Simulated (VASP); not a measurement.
```yaml
crystal:
  lattice:
    - [3.20522, 0.00000, 0.00000]
    - [-1.60261, 2.77580, 0.00000]
    - [0.00000, 0.00000, 3.17355]
  atoms:
    - { symbol: Mo, position: [0.00000, 0.00000, 0.00000] }
    - { symbol: P, position: [0.66667, 0.33333, 0.50000] }
```

These are PBEsol GGA, VASP's PBE PAW potentials (set 64) (plane waves; VASP) values and carry that method's errors. Settings: 530 eV cut-off, 12×12×10 Γ-centred mesh, first-order Methfessel-Paxton smearing of 0.10 eV, potentials Mo_sv P.

Finite-difference elastic constants of metals are sensitive to mesh and smearing; shear constants can be off by tens of GPa.

**Question.** Give the elastic stiffness tensor with the ions relaxed (GPa, in the frame of the cell).

**Answer.** 
```tsv
	xx	yy	zz	yz	xz	xy
xx	372	128	167	0.0	0.0	0.0
yy	128	372	167	0.0	0.0	0.0
zz	167	167	522	0.0	0.0	0.0
yz	0.0	0.0	0.0	184	0.0	0.0
xz	0.0	0.0	0.0	0.0	184	0.0
xy	0.0	0.0	0.0	0.0	0.0	122
```

**Question.** What does the run give for the Hill bulk modulus, Hill shear modulus, Young's modulus, Poisson's ratio?

**Answer.** 
```yaml
hill_bulk_modulus: 239 GPa
hill_shear_modulus: 149 GPa
Young's modulus: 370 GPa
Poisson's ratio: 0.242
```

The structure was generated: MoP was put into the WC type (P-6m2), which need not be its known phase. It was relaxed first, which changed the volume by -9 %. The electron count is odd and the run is not spin-polarised, which forces a metal.
